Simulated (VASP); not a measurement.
```
CELL_PARAMETERS angstrom
      0.00000     2.90359     2.90359
      2.90359     0.00000     2.90359
      2.90359     2.90359     0.00000
ATOMIC_POSITIONS crystal
  Pr 0.00000 0.00000 0.00000
  S  0.50000 0.50000 0.50000
```

These are PBEsol GGA, VASP's PBE PAW potentials (set 64) (plane waves; VASP) values and carry that method's errors. Run with 300 eV cut-off, 13×13×13 Γ-centred mesh, Gaussian smearing of 0.14 eV, potentials Pr S.

At this cut-off the stress carries a Pulay error, which pulls relaxed volumes low. The run has a spin-polarised start. It has no Hubbard U and no spin–orbit coupling: the Pr 4f electrons are treated as band states, which semilocal functionals describe poorly, and the moments are spin only. Other spin orders were not tried in this run.

### Question
Predict the cell moment, energy per atom (σ→0), pressure, band gap (on the k-mesh) with the smallest direct gap where there is one.

### Answer

| Property | Result |
|---|---|
| band gap (on the k-mesh) | none (metal, semimetal or under 0.01 eV) |
| cell moment | 2.48 μB |
| energy per atom (σ→0) | -7.340 eV/atom |
| pressure | -6.54 GPa |

### Question
Give the moment on each site (PAW-sphere projection).

### Answer

```json
[
 {"site": "Pr1", "moment (μB)": "2.13"},
 {"site": "S2", "moment (μB)": "-0.05"}
]
```

For the total energy, only differences between runs with the same potentials and settings are physical.

The structure comes from a computed database's PrS entry (Fm-3m); how it stands against other phases isn't given here. The cell was not relaxed at this level.
